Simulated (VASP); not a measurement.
Calculation: PBE0 hybrid, VASP's PBE PAW potentials (set 64) (plane waves; VASP).

Input for VASP

### INCAR
```
AEXX=0.25
ALGO=Normal
EDIFF=1E-6
ENCUT=300
GGA=PE
HFRCUT=-1
ISIF=2
ISMEAR=0
ISYM=3
LASPH=.TRUE.
LCHARG=.FALSE.
LHFCALC=.TRUE.
LREAL=.FALSE.
LWAVE=.FALSE.
NELM=100
PREC=Accurate
PRECFOCK=Fast
SIGMA=0.01
SYSTEM=Na2S
```

KPOINTS:
```
Automatic mesh
0
Gamma
3 3 3
0.5 0.5 0.5
```

**POSCAR**
```
Na2S
4.6666810
  0.0000000000   0.7071068282   0.7071068282
  0.7071068282   0.0000000000   0.7071068282
  0.7071068282   0.7071068282   0.0000000000
Na S
2 1
Direct
  0.2500000000   0.2500000000   0.2500000000
  0.7500000000   0.7500000000   0.7500000000
  0.0000000000   0.0000000000   0.0000000000
```

POTCAR, in this order: Na_pv S (PBE.64 set). Program: vasp_std.

The resulting files:

OSZICAR:
```
       N       E                     dE             d eps       ncg     rms          rms(c)
DAV:   1    -0.164859021637E+03   -0.16486E+03   -0.85406E+03   176   0.102E+03
DAV:   2    -0.294284794394E+03   -0.12943E+03   -0.12616E+03   204   0.315E+02
DAV:   3    -0.302462696510E+03   -0.81779E+01   -0.81625E+01   198   0.846E+01
DAV:   4    -0.302588935913E+03   -0.12624E+00   -0.12621E+00   204   0.117E+01
DAV:   5    -0.134502121032E+02    0.28914E+03   -0.18744E+00   174   0.178E+01    0.413E+00
DAV:   6    -0.123497501055E+02    0.11005E+01   -0.23853E+00   168   0.743E+00    0.364E+00
DAV:   7    -0.123679549856E+02   -0.18205E-01   -0.68660E-01   186   0.368E+00    0.331E+00
DAV:   8    -0.123858552076E+02   -0.17900E-01   -0.46292E-02   218   0.119E+00    0.212E+00
DAV:   9    -0.123801177226E+02    0.57375E-02   -0.44068E-03   186   0.499E-01    0.983E-01
DAV:  10    -0.123795580859E+02    0.55964E-03   -0.44674E-03   180   0.357E-01    0.356E-01
DAV:  11    -0.123802886109E+02   -0.73052E-03   -0.88653E-04   186   0.181E-01    0.182E-01
DAV:  12    -0.123807868998E+02   -0.49829E-03   -0.21942E-04   168   0.111E-01    0.144E-01
DAV:  13    -0.123811323355E+02   -0.34544E-03   -0.16412E-04   168   0.811E-02    0.111E-01
DAV:  14    -0.123813623450E+02   -0.23001E-03   -0.91946E-05   174   0.547E-02    0.843E-02
DAV:  15    -0.123815021274E+02   -0.13978E-03   -0.43471E-05   174   0.366E-02    0.633E-02
DAV:  16    -0.123815828332E+02   -0.80706E-04   -0.21890E-05   168   0.256E-02    0.469E-02
DAV:  17    -0.123816284601E+02   -0.45627E-04   -0.11873E-05   168   0.183E-02    0.341E-02
DAV:  18    -0.123816539476E+02   -0.25487E-04   -0.66045E-06   174   0.132E-02    0.243E-02
DAV:  19    -0.123816680850E+02   -0.14137E-04   -0.36946E-06   168   0.949E-03    0.170E-02
DAV:  20    -0.123816758837E+02   -0.77987E-05   -0.20601E-06   168   0.688E-03    0.117E-02
DAV:  21    -0.123816801735E+02   -0.42898E-05   -0.11393E-06   168   0.501E-03    0.800E-03
DAV:  22    -0.123816825206E+02   -0.23471E-05   -0.62372E-07   158   0.365E-03    0.539E-03
DAV:  23    -0.123816838033E+02   -0.12828E-05   -0.34417E-07   120   0.280E-03    0.364E-03
DAV:  24    -0.123816845010E+02   -0.69763E-06   -0.19267E-07   120   0.215E-03
   1 F= -.12381685E+02 E0= -.12381685E+02  d E =-.116426E-29
```

OUTCAR:
```
------------------------ aborting loop because EDIFF is reached ----------------------------------------
  FORCE on cell =-STRESS in cart. coord.  units (eV):
  Direction    XX          YY          ZZ          XY          YZ          ZX
  --------------------------------------------------------------------------------------
  Total       -0.4627913     -0.4627913     -0.4627913      0.0000000      0.0000000     -0.0000000
  in kB      -10.3177819    -10.3177819    -10.3177819      0.0000000      0.0000000     -0.0000000
  external PRESSURE =     -10.3177819 kB  Pullay stress =       0.0000000 kB
  volume of cell :       71.86
      direct lattice vectors                 reciprocal lattice vectors
     0.000000000  3.299842000  3.299842000    -0.151522406  0.151522406  0.151522406
     3.299842000  0.000000000  3.299842000     0.151522406 -0.151522406  0.151522406
     3.299842000  3.299842000  0.000000000     0.151522406  0.151522406 -0.151522406
 POSITION                                       TOTAL-FORCE (eV/Angst)
 -----------------------------------------------------------------------------------
      1.64992      1.64992      1.64992        -0.000000     -0.000000     -0.000000
      4.94976      4.94976      4.94976        -0.000000      0.000000      0.000000
      0.00000      0.00000      0.00000         0.000000     -0.000000      0.000000
 -----------------------------------------------------------------------------------
    total drift:                                0.000000      0.000000     -0.000000
  FREE ENERGIE OF THE ION-ELECTRON SYSTEM (eV)
  ---------------------------------------------------
  free  energy   TOTEN  =       -12.3816845010 eV

  energy  without entropy=      -12.3816845010  energy(sigma->0) =      -12.38168450

  exchange ACFDT corr.  =         0.00000000  see jH, gK, PRB 81, 115126
```
(Selected blocks of OUTCAR.)

At this cut-off the stress carries a Pulay error, which pulls relaxed volumes low.

The structure comes from a computed database's Na2S entry; how it stands against other phases isn't given here. The cell was not relaxed at this level. The k-mesh is coarse (spacing up to 0.55 per Å, 2π included), so the numbers may not be converged in it. The run is one of a series of settings (KPOINTS 3×3×3 Γ-centred mesh shifted by (0.5, 0.5, 0.5) against the base run), some of them coarse on purpose.
